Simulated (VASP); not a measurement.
Level of theory: PBE GGA, VASP's PBE PAW potentials (set 64) (plane waves; VASP 6.6.1).

VASP input:

POSCAR:
```
TlCl
1
    3.9168000000     0.0000000000     0.0000000000
    0.0000000000     3.9168000000     0.0000000000
    0.0000000000     0.0000000000     3.9168000000
Tl Cl
1 1
Direct
  0.0000000000   0.0000000000   0.0000000000
  0.5000000000   0.5000000000   0.5000000000
```

### INCAR
```
! general
SYSTEM   =  TlCl
PREC     =  Accurate
ENCUT    =  400   ! plane-wave cut-off (eV)
LREAL    =  .FALSE.   ! projection in real space or not
LASPH    =  .TRUE.

! electronic loop
EDIFF    =  1E-6   ! SCF stop (eV)
NELM     =  100   ! most electronic steps
ALGO     =  Normal   ! blocked Davidson
LMAXMIX  =  4

! smearing
ISMEAR   =  0
SIGMA    =  0.05   ! width (eV)

! functional
GGA      =  PE   ! PBE

! spin
ISPIN    =  2
MAGMOM   =  2*1.0

! ions
ISIF     =  2   ! forces and stress, cell fixed

! output
LWAVE    =  .FALSE.
LCHARG   =  .FALSE.
```

File KPOINTS:
```
Automatic mesh
0
Gamma
5 5 5
0 0 0
```

POTCAR, in this order: Tl_d Cl (PBE.64 set). Program: vasp_std.

Output

### OUTCAR
```
 ion  position               nearest neighbor table
   1  0.000  0.000  0.000-   2 3.39   2 3.39   2 3.39   2 3.39   2 3.39   2 3.39   2 3.39   2 3.39
  LATTYP: Found a simple cubic cell.
 ALAT       =     3.9168000000
 Subroutine PRICEL returns:
 Original cell was already a primitive cell.
 Subroutine GETGRP returns: Found 48 space group operations
The static configuration has the point symmetry O_h .
The dynamic configuration has the point symmetry O_h .
The overall configuration has the point symmetry O_h .
 Subroutine INISYM returns: Found 48 space group operations
 Subroutine IBZKPT returns following result:
 Found     10 irreducible k-points:

 Following reciprocal coordinates:
            Coordinates               Weight
  0.000000  0.000000  0.000000      1.000000
  0.200000  0.000000  0.000000      6.000000
  0.400000  0.000000  0.000000      6.000000
  0.200000  0.200000  0.000000     12.000000
  0.400000  0.200000  0.000000     24.000000
  0.400000  0.400000  0.000000     12.000000
  0.200000  0.200000  0.200000      8.000000
  0.400000  0.200000  0.200000     24.000000
  0.400000  0.400000  0.200000     24.000000
  0.400000  0.400000  0.400000      8.000000
   k-points           NKPTS =     10   k-points in BZ     NKDIM =     10   number of bands    NBANDS=     15
   number of dos      NEDOS =    301   number of ions     NIONS =      2
   total plane-waves  NPLWV =  21952
   dimension x,y,z NGX =    28 NGY =   28 NGZ =   28
   dimension x,y,z NGXF=    56 NGYF=   56 NGZF=   56
   ions per type =               1   1
   PREC   = accura    normal or accurate (medium, high low for compatibility)
   ISTART =      0    job   : 0-new  1-cont  2-samecut
   ICHARG =      2    charge: 1-file 2-atom 10-const
   ISPIN  =      2    spin polarized calculation?
   LNONCOLLINEAR =      F non collinear calculations
   LSORBIT =      F    spin-orbit coupling
   INIWAV =      1    electr: 0-lowe 1-rand  2-diag
   ENCUT  =  400.0 eV  29.40 Ry    5.42 a.u.   6.39  6.39  6.39*2*pi/ulx,y,z
...
```

**OSZICAR**
```
       N       E                     dE             d eps       ncg     rms          rms(c)
DAV:   1     0.850153875559E+02    0.85015E+02   -0.88769E+03   632   0.948E+02
DAV:   2    -0.292319290089E+01   -0.87939E+02   -0.84684E+02   768   0.217E+02
DAV:   3    -0.610835753044E+01   -0.31852E+01   -0.31808E+01   663   0.379E+01
DAV:   4    -0.613044795504E+01   -0.22090E-01   -0.22089E-01   775   0.383E+00
DAV:   5    -0.613075380933E+01   -0.30585E-03   -0.30585E-03   740   0.420E-01    0.602E+00
DAV:   6    -0.603653237060E+01    0.94221E-01   -0.90794E-01   663   0.515E+00    0.249E+00
DAV:   7    -0.602029080107E+01    0.16242E-01   -0.17108E-01   670   0.211E+00    0.154E+00
DAV:   8    -0.601647947498E+01    0.38113E-02   -0.17761E-02   712   0.820E-01    0.811E-01
DAV:   9    -0.601555766221E+01    0.92181E-03   -0.51725E-03   705   0.544E-01    0.322E-01
DAV:  10    -0.601525591062E+01    0.30175E-03   -0.68415E-04   712   0.193E-01    0.106E-01
DAV:  11    -0.601535759644E+01   -0.10169E-03   -0.10472E-04   677   0.705E-02    0.597E-02
DAV:  12    -0.601542958117E+01   -0.71985E-04   -0.65380E-05   670   0.596E-02    0.299E-02
DAV:  13    -0.601542980086E+01   -0.21968E-06   -0.27177E-06   754   0.127E-02
   1 F= -.60154298E+01 E0= -.60154298E+01  d E =-.135943E-17  mag=    -0.0000
```

OUTCAR:
```
------------------------ aborting loop because EDIFF is reached ----------------------------------------
  FORCE on cell =-STRESS in cart. coord.  units (eV):
  Direction    XX          YY          ZZ          XY          YZ          ZX
  --------------------------------------------------------------------------------------
  Total       -0.1399051     -0.1399051     -0.1399051      0.0000000      0.0000000      0.0000000
  in kB       -3.7303541     -3.7303541     -3.7303541      0.0000000      0.0000000      0.0000000
  external PRESSURE =      -3.7303541 kB  Pullay stress =       0.0000000 kB
  volume of cell :       60.09
      direct lattice vectors                 reciprocal lattice vectors
     3.916800000  0.000000000  0.000000000     0.255310458  0.000000000  0.000000000
     0.000000000  3.916800000  0.000000000     0.000000000  0.255310458  0.000000000
     0.000000000  0.000000000  3.916800000     0.000000000  0.000000000  0.255310458
  FREE ENERGIE OF THE ION-ELECTRON SYSTEM (eV)
  ---------------------------------------------------
  free  energy   TOTEN  =        -6.0154298009 eV

  energy  without entropy=       -6.0154298009  energy(sigma->0) =       -6.01542980
```
(Selected blocks of OUTCAR.)

The moments were started parallel, and other spin orders were not tried in this run.

The compound is TlCl in the CsCl type structure. The cell was not relaxed at this level.
